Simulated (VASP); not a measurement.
These are vdW-DF-cx, VASP's PBE PAW potentials (set 64) (plane waves; VASP) values and carry that method's errors.

VASP ran on this input.

### INCAR
```
! general
SYSTEM    =  SrTiO3
PREC      =  Accurate
ENCUT     =  520
LREAL     =  .False.   ! projection in real space or not
LASPH     =  .True.   ! aspherical one-centre terms

! electronic loop
EDIFF     =  1E-6   ! SCF stop (eV)
NELM      =  100   ! most electronic steps
ALGO      =  Normal
LMAXMIX   =  4

! smearing
ISMEAR    =  0   ! Gaussian
SIGMA     =  0.05

! functional
GGA       =  CX
LUSE_VDW  =  .True.
AGGAC     =  0.0

! ions
IBRION    =  2   ! conjugate gradients
NSW       =  60   ! most ionic steps
ISIF      =  3
EDIFFG    =  -0.02   ! ionic stop

! output
LWAVE     =  .False.
LCHARG    =  .False.
```

**KPOINTS**
```
Automatic mesh
0
Gamma
5 5 5
0 0 0
```

**POSCAR**
```
SrTiO3
1
    3.8964014399     0.0000000000     0.0000000000
    0.0000000000     3.8964014399    -0.0000000000
   -0.0000000000     0.0000000000     3.8964014399
Sr Ti O
1 1 3
Direct
  0.0000000000   0.0000000000   0.0000000000
  0.5000000000   0.5000000000   0.5000000000
  0.5000000000   0.0000000000   0.5000000000
  0.0000000000   0.5000000000   0.5000000000
  0.5000000000   0.5000000000   0.0000000000
```

POTCAR, in this order: Sr_sv Ti_sv O (PBE.64 set). Program: vasp_std.

Output of the run:

### OSZICAR
```
       N       E                     dE             d eps       ncg     rms          rms(c)
DAV:   1     0.460132780588E+03    0.46013E+03   -0.21721E+04   480   0.186E+03
DAV:   2     0.420728624570E+01   -0.45593E+03   -0.44952E+03   568   0.501E+02
DAV:   3    -0.388427269267E+02   -0.43050E+02   -0.42450E+02   680   0.145E+02
DAV:   4    -0.409259580392E+02   -0.20832E+01   -0.20825E+01   680   0.288E+01
DAV:   5    -0.409871006077E+02   -0.61143E-01   -0.61139E-01   656   0.384E+00    0.277E+01
DAV:   6    -0.311004529330E+02    0.98866E+01   -0.63264E+01   736   0.745E+01    0.167E+01
DAV:   7    -0.311559954842E+02   -0.55543E-01   -0.82806E+00   592   0.224E+01    0.110E+01
DAV:   8    -0.311959128808E+02   -0.39917E-01   -0.20114E+00   608   0.157E+01    0.312E+00
DAV:   9    -0.310913316015E+02    0.10458E+00   -0.50963E-01   568   0.749E+00    0.893E-01
DAV:  10    -0.310964319552E+02   -0.51004E-02   -0.12712E-01   656   0.252E+00    0.797E-01
DAV:  11    -0.310882360836E+02    0.81959E-02   -0.59427E-02   752   0.201E+00    0.151E-01
DAV:  12    -0.310881853103E+02    0.50773E-04   -0.23800E-03   608   0.557E-01    0.646E-02
DAV:  13    -0.310882071005E+02   -0.21790E-04   -0.22990E-04   712   0.158E-01    0.369E-02
DAV:  14    -0.310882092242E+02   -0.21237E-05   -0.67623E-05   664   0.825E-02    0.174E-02
DAV:  15    -0.310882066236E+02    0.26006E-05   -0.25725E-05   648   0.513E-02    0.594E-03
DAV:  16    -0.310882075448E+02   -0.92117E-06   -0.32571E-06   440   0.184E-02
   1 F= -.31088208E+02 E0= -.31088208E+02  d E =-.310882E+02
       N       E                     dE             d eps       ncg     rms          rms(c)
DAV:   1    -0.311231473818E+02   -0.34941E-01   -0.10012E+00   552   0.108E+01    0.170E+00
DAV:   2    -0.310927172715E+02    0.30430E-01   -0.11293E-01   568   0.341E+00    0.605E-01
DAV:   3    -0.310877675376E+02    0.49497E-02   -0.31020E-02   560   0.113E+00    0.248E-01
DAV:   4    -0.310878865842E+02   -0.11905E-03   -0.68210E-03   696   0.454E-01    0.235E-01
DAV:   5    -0.310880772040E+02   -0.19062E-03   -0.62768E-04   760   0.264E-01    0.184E-01
DAV:   6    -0.310882939583E+02   -0.21675E-03   -0.43120E-04   680   0.113E-01    0.837E-02
DAV:   7    -0.310883682773E+02   -0.74319E-04   -0.15680E-04   744   0.747E-02    0.168E-02
DAV:   8    -0.310883738724E+02   -0.55951E-05   -0.21165E-05   664   0.321E-02    0.512E-03
DAV:   9    -0.310883735556E+02    0.31673E-06   -0.38115E-06   512   0.116E-02
   2 F= -.31088374E+02 E0= -.31088374E+02  d E =-.166011E-03
       N       E                     dE             d eps       ncg     rms          rms(c)
DAV:   1    -0.310974643714E+02   -0.90905E-02   -0.22983E-01   560   0.514E+00    0.818E-01
DAV:   2    -0.310903584993E+02    0.71059E-02   -0.25368E-02   552   0.167E+00    0.287E-01
DAV:   3    -0.310892561214E+02    0.11024E-02   -0.71236E-03   592   0.565E-01    0.109E-01
DAV:   4    -0.310892971277E+02   -0.41006E-04   -0.14386E-03   648   0.204E-01    0.101E-01
DAV:   5    -0.310893356316E+02   -0.38504E-04   -0.14419E-04   800   0.114E-01    0.813E-02
DAV:   6    -0.310893815865E+02   -0.45955E-04   -0.67321E-05   656   0.473E-02    0.419E-02
DAV:   7    -0.310894099542E+02   -0.28368E-04   -0.50350E-05   776   0.419E-02    0.756E-03
DAV:   8    -0.310894128796E+02   -0.29254E-05   -0.60827E-06   568   0.155E-02    0.258E-03
DAV:   9    -0.310894131298E+02   -0.25016E-06   -0.10023E-06   312   0.737E-03
   3 F= -.31089413E+02 E0= -.31089413E+02  d E =-.120558E-02
```

### OUTCAR
```
------------------------ aborting loop because EDIFF is reached ----------------------------------------
  FORCE on cell =-STRESS in cart. coord.  units (eV):
  Direction    XX          YY          ZZ          XY          YZ          ZX
  --------------------------------------------------------------------------------------
  Total       -0.0053373     -0.0053373     -0.0053373     -0.0000000     -0.0000000      0.0000000
  in kB       -0.1436967     -0.1436967     -0.1436967     -0.0000000     -0.0000000      0.0000000
  external PRESSURE =      -0.1436967 kB  Pullay stress =       0.0000000 kB
  volume of cell :       59.51
      direct lattice vectors                 reciprocal lattice vectors
     3.904164860 -0.000000000  0.000000000     0.256136725  0.000000000 -0.000000000
    -0.000000000  3.904164860 -0.000000000     0.000000000  0.256136725 -0.000000000
     0.000000000  0.000000000  3.904164860     0.000000000  0.000000000  0.256136725
 POSITION                                       TOTAL-FORCE (eV/Angst)
 -----------------------------------------------------------------------------------
      0.00000      0.00000      0.00000         0.000000      0.000000      0.000000
      1.95208      1.95208      1.95208        -0.000000      0.000000      0.000000
      1.95208     -0.00000      1.95208         0.000000      0.000000      0.000000
      0.00000      1.95208      1.95208        -0.000000      0.000000      0.000000
      1.95208      1.95208     -0.00000         0.000000      0.000000      0.000000
 -----------------------------------------------------------------------------------
    total drift:                                0.000000      0.000000     -0.000000
  FREE ENERGIE OF THE ION-ELECTRON SYSTEM (eV)
  ---------------------------------------------------
  free  energy   TOTEN  =       -31.0894131298 eV

  energy  without entropy=      -31.0894131298  energy(sigma->0) =      -31.08941313

 reached required accuracy - stopping structural energy minimisation
```
(Selected blocks of OUTCAR.)

**CONTCAR**
```
SrTiO3
   1.00000000000000
     3.9041648601519423   -0.0000000000000000    0.0000000000000000
    -0.0000000000000000    3.9041648601519423   -0.0000000000000000
     0.0000000000000000    0.0000000000000000    3.9041648601519423
  Sr              Ti              O
     1     1     3
Direct
     0.0000000000000000    0.0000000000000000    0.0000000000000000
     0.5000000000000000    0.5000000000000000    0.5000000000000000
     0.5000000000000000    0.0000000000000000    0.5000000000000000
     0.0000000000000000    0.5000000000000000    0.5000000000000000
     0.5000000000000000    0.5000000000000000    0.0000000000000000
```

**OUTCAR**
```
 val. band max:        3.9198967495   @ k =   0.4000   0.4000   0.4000

 cond. band min:       5.8768387555   @ k =   0.0000   0.0000   0.0000


 Fermi energy:         4.3347713822

 k-point     1 :       0.0000    0.0000    0.0000
  band No.  band energies     occupation
      1     -52.1982      2.00000
      2     -28.6409      2.00000
      3     -28.5801      2.00000
      4     -28.5801      2.00000
      5     -28.5801      2.00000
      6     -13.2928      2.00000
      7     -12.3027      2.00000
      8     -12.3027      2.00000
      9     -10.6553      2.00000
     10     -10.6553      2.00000
     11     -10.6553      2.00000
     12       1.2141      2.00000
     13       1.2141      2.00000
     14       1.2141      2.00000
     15       2.8646      2.00000
     16       2.8646      2.00000
     17       2.8646      2.00000
     18       3.6927      2.00000
     19       3.6927      2.00000
     20       3.6927      2.00000
     21       5.8768      0.00000
     22       5.8768      0.00000
     23       5.8768      0.00000
     24       8.3533      0.00000

 k-point     2 :       0.2000    0.0000    0.0000
  band No.  band energies     occupation
      1     -52.1977      2.00000
      2     -28.6880      2.00000
      3     -28.5791      2.00000
      4     -28.5791      2.00000
      5     -28.5495      2.00000
      6     -13.3318      2.00000
      7     -12.2888      2.00000
      8     -12.2796      2.00000
      9     -10.6387      2.00000
     10     -10.6387      2.00000
     11     -10.4115      2.00000
     12       0.7267      2.00000
     13       1.1890      2.00000
     14       1.1890      2.00000
     15       2.4024      2.00000
     16       2.4024      2.00000
     17       2.5463      2.00000
     18       2.7022      2.00000
     19       3.5031      2.00000
     20       3.5031      2.00000
     21       5.9336      0.00000
     22       6.6494      0.00000
     23       6.6494      0.00000
     24       8.3616      0.00000
...
```

The compound is SrTiO3 in the cubic perovskite structure, the ideal cubic form; the compound distorts at low temperature. This run relaxes it. Symmetry was kept, so distortions that lower it aren't found. The start is the result of an earlier pass. The band edges are those on the 5 × 5 × 5 mesh, which misses R (0.5, 0.5, 0.5), where the valence band has its top, so the gap between them is too wide.
